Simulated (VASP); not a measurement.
# CsTlF3 (P6_3/mmc) in VASP: single point with r2SCAN+rVV10

Aim: the single point of CsTlF3 with r2SCAN+rVV10.

Everything below comes from runs of VASP 6.6.1. Logs are shortened: lines on timing, memory, paths and dates and some standing lists are left out, and cuts for length are marked.

## 1. The cell of the first run

It takes space group P6_3/mmc (No. 194, hexagonal). The conventional cell has a = 6.428 Å, b = 6.428 Å, c = 5.999 Å, α = 90.00°, β = 90.00°, γ = 120.00°. Within 4.2 Å of Cs (site symmetry -6m2) lie 12 F at 3.21 to 3.54 Å and 6 Tl at 4.00 Å. Tl (site symmetry -3m) has 6 F at 2.37 Å and 2 Tl at 3.00 Å within 3.1 Å. F (site symmetry mm2) has 2 Tl at 2.37 Å and 4 F at 3.18 to 3.25 Å and 2 Cs at 3.21 Å within 3.3 Å.

## 2. Single point, r2SCAN+rVV10

Input file POSCAR:

```
CsTlF3
1.0
    6.4277004705     -0.0000000028      0.0000000000
   -3.2138502328      5.5665518968      0.0000000000
    0.0000000000      0.0000000000      5.9987520770
Cs Tl F
2 2 6
Direct
    0.6666666667      0.3333333333      0.2500000000
    0.3333333333      0.6666666667      0.7500000000
    0.0000000000      0.0000000000      0.5000000000
    0.0000000000      0.0000000000      0.0000000000
    0.3297672852      0.1648836426      0.7500000000
    0.6702327148      0.8351163574      0.2500000000
    0.8351163574      0.1648836426      0.7500000000
    0.1648836426      0.8351163574      0.2500000000
    0.8351163574      0.6702327148      0.7500000000
    0.1648836426      0.3297672852      0.2500000000
```

Input file INCAR.step1:

```
  ALGO = Normal
  EDIFF = 1E-5
  ENCUT = 660
  GGA = PE
  GGA_COMPAT = False
  ISMEAR = -1
  LASPH = True
  LCHARG = False
  LREAL = False
  LWAVE = True
  NBANDS = 54
  NELM = 120
  PREC = Accurate
  SIGMA = 0.03
```

Input file INCAR.step2:

```
  ALGO = Normal
  BPARAM = 11.95
  CPARAM = 0.0093
  EDIFF = 1E-6
  ENCUT = 660
  GGA_COMPAT = False
  ISIF = 2
  ISMEAR = -1
  ISTART = 1
  IVDW_NL = 2
  LASPH = True
  LCHARG = False
  LMIXTAU = True
  LREAL = False
  LUSE_VDW = True
  LWAVE = False
  METAGGA = R2SCAN
  NBANDS = 54
  NELM = 120
  PREC = Accurate
  SIGMA = 0.03
```

Input file KPOINTS:

```
k-points
0
Gamma
  6 6 4
```

Potentials or basis: VASP PAW PBE potentials, release 64 (Cs_sv, Tl_d, F).

Run with:

```console
> cat potpaw_PBE.64/Cs_sv/POTCAR potpaw_PBE.64/Tl_d/POTCAR potpaw_PBE.64/F/POTCAR > POTCAR
> cp INCAR.step1 INCAR
> mpirun -np 1 vasp_std > vasp.out
> cp INCAR.step2 INCAR
> mpirun -np 1 vasp_std > vasp.out
```

OUTCAR:

```text
BPARAM = 11.95
   EDIFF = 1E-6
   ENCUT = 660
   ISIF = 2
   ISMEAR = -1
   ISTART = 1
   IVDW_NL = 2
   LASPH = True
   LREAL = False
   METAGGA = R2SCAN
   NELM = 120
   PREC = Accurate

 ion  position               nearest neighbor table
   1  0.667  0.333  0.250-
   2  0.333  0.667  0.750-
   3  0.000  0.000  0.500-   7 2.37   8 2.37   5 2.37   6 2.37   9 2.37  10 2.37   4 3.00   4 3.00

   4  0.000  0.000  0.000-   7 2.37   8 2.37   5 2.37   6 2.37   9 2.37  10 2.37   3 3.00   3 3.00

   5  0.330  0.165  0.750-   3 2.37   4 2.37
   6  0.670  0.835  0.250-   3 2.37   4 2.37
   7  0.835  0.165  0.750-   3 2.37   4 2.37
   8  0.165  0.835  0.250-   3 2.37   4 2.37
   9  0.835  0.670  0.750-   3 2.37   4 2.37
  10  0.165  0.330  0.250-   3 2.37   4 2.37

  LATTYP: Found a hexagonal cell.
 ALAT       =     6.4277004705
 C/A-ratio  =     0.9332656530

  Lattice vectors:

 A1 = (   6.4277004705,  -0.0000000028,   0.0000000000)
 A2 = (  -3.2138502328,   5.5665518968,   0.0000000000)
 A3 = (   0.0000000000,   0.0000000000,   5.9987520770)

Analysis of symmetry for initial positions (statically):
=====================================================================
 Subroutine PRICEL returns:
 Original cell was already a primitive cell.

 Routine SETGRP: Setting up the symmetry group for a
 hexagonal supercell.

 Subroutine GETGRP returns: Found 24 space group operations
 (whereof 12 operations were pure point group operations)
 out of a pool of 24 trial point group operations.

The static configuration has the point symmetry D_3d.
 The point group associated with its full space group is D_6h.

Analysis of symmetry for dynamics (positions and initial velocities):
=====================================================================
 Subroutine PRICEL returns:
 Original cell was already a primitive cell.

 Routine SETGRP: Setting up the symmetry group for a
 hexagonal supercell.

 Subroutine GETGRP returns: Found 24 space group operations
 (whereof 12 operations were pure point group operations)
 out of a pool of 24 trial point group operations.

The dynamic configuration has the point symmetry D_3d.
 The point group associated with its full space group is D_6h.

 Subroutine INISYM returns: Found 24 space group operations
 (whereof 12 operations are pure point group operations),
 and found     1 'primitive' translations

----------------------------------------------------------------------------------------

                                     Primitive cell

  volume of cell :     214.6361

  direct lattice vectors                    reciprocal lattice vectors
     6.427700470 -0.000000003  0.000000000     0.155576633  0.089822211  0.000000000
    -3.213850233  5.566551897  0.000000000     0.000000000  0.179644422  0.000000000
     0.000000000  0.000000000  5.998752077     0.000000000  0.000000000  0.166701338

  length of vectors
     6.427700470  6.427700471  5.998752077     0.179644422  0.179644422  0.166701338

  position of ions in fractional coordinates (direct lattice)
     0.666666667  0.333333333  0.250000000
     0.333333333  0.666666667  0.750000000
     0.000000000  0.000000000  0.500000000
     0.000000000  0.000000000  0.000000000
     0.329767285  0.164883643  0.750000000
     0.670232715  0.835116357  0.250000000
     0.835116357  0.164883643  0.750000000
     0.164883643  0.835116357  0.250000000
     0.835116357  0.670232715  0.750000000
     0.164883643  0.329767285  0.250000000

  ion indices of the primitive-cell ions
   primitive index   ion index
                 1           1
                 2           2
                 3           3
                 4           4
                 5           5
                 6           6
                 7           7
                 8           8
                 9           9
                10          10

----------------------------------------------------------------------------------------

 KPOINTS: k-points

Automatic generation of k-mesh.
 Grid dimensions read from file:
 generate k-points for:    6    6    4

 Generating k-lattice:

  Cartesian coordinates                     Fractional coordinates (reciprocal lattice)
     0.025929439  0.014970369  0.000000000     0.166666667  0.000000000  0.000000000
     0.000000000  0.029940737  0.000000000     0.000000000  0.166666667  0.000000000
     0.000000000  0.000000000  0.041675335     0.000000000  0.000000000  0.250000000

  Length of vectors
     0.029940737  0.029940737  0.041675335

  Shift w.r.t. Gamma in fractional coordinates (k-lattice)
     0.000000000  0.000000000  0.000000000

 Subroutine IBZKPT returns following result:
 ===========================================

 Found     21 irreducible k-points:

 Following reciprocal coordinates:
            Coordinates               Weight
  0.000000  0.000000  0.000000      1.000000
  0.166667  0.000000  0.000000      6.000000
  0.333333  0.000000  0.000000      6.000000
  0.500000  0.000000  0.000000      3.000000
  0.166667  0.166667  0.000000      6.000000
  0.333333  0.166667  0.000000     12.000000
[... 13 lines left out ...]
  0.333333  0.166667  0.500000     12.000000
  0.333333  0.333333  0.500000      2.000000
   k-points           NKPTS =     21   k-points in BZ     NKDIM =     21   number of bands    NBANDS=     54
   number of dos      NEDOS =    301   number of ions     NIONS =     10
   total plane-waves  NPLWV = 145800
   dimension x,y,z NGX =    54 NGY =   54 NGZ =   50
   dimension x,y,z NGXF=   108 NGYF=  108 NGZF=  100
   ions per type =               2   2   6
   NGX,Y,Z   is equivalent  to a cutoff of  13.97, 13.97, 13.86 a.u.
   NGXF,Y,Z  is equivalent  to a cutoff of  27.93, 27.93, 27.71 a.u.
 SYSTEM =  unknown system
   PREC   = accura    normal or accurate (medium, high low for compatibility)
   ISTART =      1    job   : 0-new  1-cont  2-samecut
   ICHARG =      0    charge: 1-file 2-atom 10-const
   ISPIN  =      1    spin polarized calculation?
   LNONCOLLINEAR =      F non collinear calculations
   LSORBIT =      F    spin-orbit coupling
   LASPH  =      T    aspherical Exc in radial PAW
   ENCUT  =  660.0 eV  48.51 Ry    6.96 a.u.  13.46 13.46 12.57*2*pi/ulx,y,z
   NELM   =    120;   NELMIN=  2; NELMDL=  0     # of ELM steps
   EDIFF  = 0.1E-05   stopping-criterion for ELM
   LREAL  =      F    real-space projection
   EDIFFG = 0.1E-04   stopping-criterion for IOM
   NSW    =      0    number of steps for IOM
   IBRION =     -1    ionic relax: 0-MD 1-quasi-New 2-CG
   NFREE  =      0    steps in history (QN), initial steepest desc. (CG)
   ISIF   =      2    stress and relaxation
   ISYM   =      2    0-nonsym 1-usesym 2-fastsym
   POTIM  = 0.5000    time-step for ionic-motion
   TEBEG  =    0.0;   TEEND  =   0.0 temperature during run
   PSTRESS=    0.0 pullay stress
   NELECT =      86.0000    total number of electrons
   NUPDOWN=      -1.0000    fix difference up-down
   EMIN   =  10.00;   EMAX   =-10.00  energy-range for DOS
   EFERMI =   0.00;   METHOD = LEGACY
   ISMEAR =    -1;   SIGMA  =   0.03  broadening in eV -4-tet -1-fermi 0-gaus
   EFERMI_NEDOS =   21; number of points for ismear=-14 and -15
   IALGO  =     38    algorithm
   IMIX   =      4    mixing-type and parameters
     AMIX     =   0.40;   BMIX     =  1.00
     AMIX_MAG =   1.60;   BMIX_MAG =  1.00
  volume/ion in A,a.u.               =      21.46       144.84
  Fermi-wavevector in a.u.,A,eV,Ry     =   1.206906  2.280721 19.818541  1.456622
  Thomas-Fermi vector in A             =   2.342559
   LORBIT       =      0    0 simple, 1 ext, 2 COOP (PROOUT), +10 PAW based schemes
   METAGGA = R2SCAN    functional components
   LHFCALC =     F    Hartree Fock is set to
   AEXX    =    0.0000 exact exchange contribution
   IVDW_NL    =     2    kernel type
   BPARAM     =11.9500
   IVDW    =     0    specifies the selected vdW correction
   LEPSILON=     F    determine dielectric tensor
   LRPA    =     F    only Hartree local field effects (RPA)
 non-spin polarized calculation
  energy-cutoff  :      660.00
  volume of cell :      214.64
 maximum number of plane-waves:      8311
 NGX is ok and might be reduce to    54
   NGX = 27   NGY = 27   NGZ = 25

 number of electron      86.0000003 magnetization

 Free energy of the ion-electron system (eV)
  ---------------------------------------------------
  ext. energy  EPLUGINS =         0.00000000
  ---------------------------------------------------
  free energy    TOTEN  =      -194.04139987 eV

  energy without entropy =     -194.02751264  energy(sigma->0) =     -194.03445625

 E-fermi :   1.3790     XC(G=0):  -9.3138

 val. band max:        1.3715134166   @ k =   0.3333   0.0000   0.5000
 cond. band min:       1.4188090132   @ k =   0.5000   0.0000   0.5000
 fundamental gap:      0.0472955966
 Fermi energy:         1.3789744548

 k-point     1 :       0.0000    0.0000    0.0000
  band No.  band energies     occupation
      1     -22.5731      2.00000
      2     -22.4019      2.00000
      3     -22.3544      2.00000
      4     -22.3544      2.00000
      5     -22.3246      2.00000
      6     -22.3246      2.00000
[... 46 lines left out ...]
     53       8.4212      0.00000
     54       8.4213      0.00000

 k-point     2 :       0.1667    0.0000    0.0000
  band No.  band energies     occupation
      1     -22.5619      2.00000
      2     -22.3997      2.00000
      3     -22.3559      2.00000
      4     -22.3542      2.00000
      5     -22.3340      2.00000
      6     -22.3250      2.00000
[... 46 lines left out ...]
     53       8.5794      0.00000
     54       8.6857      0.00000
[... 1024 lines left out ...]
     53       9.3056      0.00000
     54       9.3056      0.00000

 k-point    21 :       0.3333    0.3333    0.5000
  band No.  band energies     occupation
      1     -22.4358      2.00000
      2     -22.4358      2.00000
      3     -22.3809      2.00000
      4     -22.3809      2.00000
      5     -22.3427      2.00000
      6     -22.3427      2.00000
[... 46 lines left out ...]
     53       9.1796      0.00000
     54       9.1796      0.00000

------------------------ aborting loop because EDIFF is reached ----------------------------------------

  FORCE on cell =-STRESS in cart. coord.  units (eV):
  Direction    XX          YY          ZZ          XY          YZ          ZX
  --------------------------------------------------------------------------------------
  -------------------------------------------------------------------------------------
  Total        0.1125550      0.1125550      0.2262168      0.0000000      0.0000000      0.0000000
  in kB        0.8401807      0.8401807      1.6886225      0.0000000      0.0000000      0.0000000
  external PRESSURE =       1.1229946 kB  Pullay stress =       0.0000000 kB

 VOLUME and BASIS-vectors are now :
 -----------------------------------------------------------------------------
  energy-cutoff  :      660.00
  volume of cell :      214.64
      direct lattice vectors                 reciprocal lattice vectors
     6.427700470 -0.000000003  0.000000000     0.155576633  0.089822211  0.000000000
    -3.213850233  5.566551897  0.000000000     0.000000000  0.179644422  0.000000000
     0.000000000  0.000000000  5.998752077     0.000000000  0.000000000  0.166701338

 POSITION                                       TOTAL-FORCE (eV/Angst)
 -----------------------------------------------------------------------------------
      3.21385      1.85552      1.49969        -0.000000     -0.000000      0.000000
      0.00000      3.71103      4.49906         0.000000     -0.000000      0.000000
      0.00000      0.00000      2.99938         0.000000     -0.000000      0.000000
      0.00000      0.00000      0.00000        -0.000000     -0.000000      0.000000
      1.58973      0.91783      4.49906         0.042117      0.024317      0.000000
      1.62412      4.64872      1.49969        -0.042117     -0.024317      0.000000
      4.83797      0.91783      4.49906        -0.042117      0.024317      0.000000
     -1.62412      4.64872      1.49969         0.042117     -0.024317      0.000000
      3.21385      3.73089      4.49906        -0.000000     -0.048633      0.000000
      0.00000      1.83567      1.49969         0.000000      0.048633     -0.000000
 -----------------------------------------------------------------------------------
    total drift:                                0.000000     -0.000000      0.000000

  FREE ENERGIE OF THE ION-ELECTRON SYSTEM (eV)
  ---------------------------------------------------
  free  energy   TOTEN  =      -194.0413998654 eV

  energy  without entropy=     -194.0275126388  energy(sigma->0) =     -194.03445625
```

It took 63 min on 1 thread of Intel Xeon 8259CL, shared host; peak memory 1.1 GiB.

Results:

```
Free energy            : -194.0414 eV
Pressure               : 0.1 GPa
Largest force          : 0.049 eV/Å
Band gap on the k mesh : zero (bands 43 and 44 overlap by 0.23 eV)
```

Forces in eV/Å, atoms in the order of the input:
```
Cs   0.000  0.000  0.000
Cs   0.000  0.000  0.000
Tl   0.000  0.000  0.000
Tl   0.000  0.000  0.000
F    0.042  0.024  0.000
F   -0.042 -0.024  0.000
F   -0.042  0.024  0.000
F    0.042 -0.024  0.000
F    0.000 -0.049  0.000
F    0.000  0.049  0.000
```

Stress tensor (GPa, compression positive):
```
0.08 0.00 0.00
0.00 0.08 0.00
0.00 0.00 0.17
```

Caveat: the PAW data sets were made with another functional, which shifts forces and pressure a little; spin-orbit coupling is left out, which moves the levels of the heavy elements.

The gap in the log of VASP goes by the Fermi energy; the results here count the filled bands.